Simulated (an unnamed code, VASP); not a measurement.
Al2VN4: VASP beside the unnamed code

```
V Al N
1.0
     0.00000    4.05683    4.05683
     4.05683    0.00000    4.05683
     4.05683    4.05683    0.00000
V Al N
2 4 8
Direct
  0.12500 0.12500 0.12500
  0.87500 0.87500 0.87500
  0.50000 0.50000 0.50000
  0.00000 0.50000 0.50000
  0.50000 0.50000 0.00000
  0.50000 0.00000 0.50000
  0.26430 0.26430 0.26430
  0.29290 0.73570 0.73570
  0.26430 0.26430 0.70710
  0.73570 0.29290 0.73570
  0.70710 0.26430 0.26430
  0.73570 0.73570 0.73570
  0.26430 0.70710 0.26430
  0.73570 0.73570 0.29290
```

The cell was built by a generator and needn't be a form met in nature.

Alike in both runs: task single point; functional PBEsol; k mesh 7 × 7 × 7; no spin polarisation.

|  | VASP | unnamed code |
| --- | --- | --- |
| version | VASP 6.6.1 | unnamed code |
| potentials or method | VASP PAW PBE potentials, release 64 (V_sv, Al, N) | PAW plane waves |
| plane-wave cutoff (eV) | 520 | 420 |
| occupations | methfessel-paxton of order 1, width 0.0839 eV | cold, width 0.0839 eV |
| valence electrons in the cell | 78 | 78 |

```tsv
	VASP	unnamed code	unnamed code less VASP
pressure (GPa)	3.4	3.2	-0.22
rms of the force components (eV/Å)	1.985	1.998	+0.0124
```

Atom by atom the forces differ by 0.012 eV/Å (rms over components).

Caveats: the PAW data sets were made with another functional, which shifts forces and pressure a little (VASP); the run has no spin polarisation. With open d or f shells a metallic result of PBEsol can be an artefact of self-interaction; +U or a hybrid may open a gap.
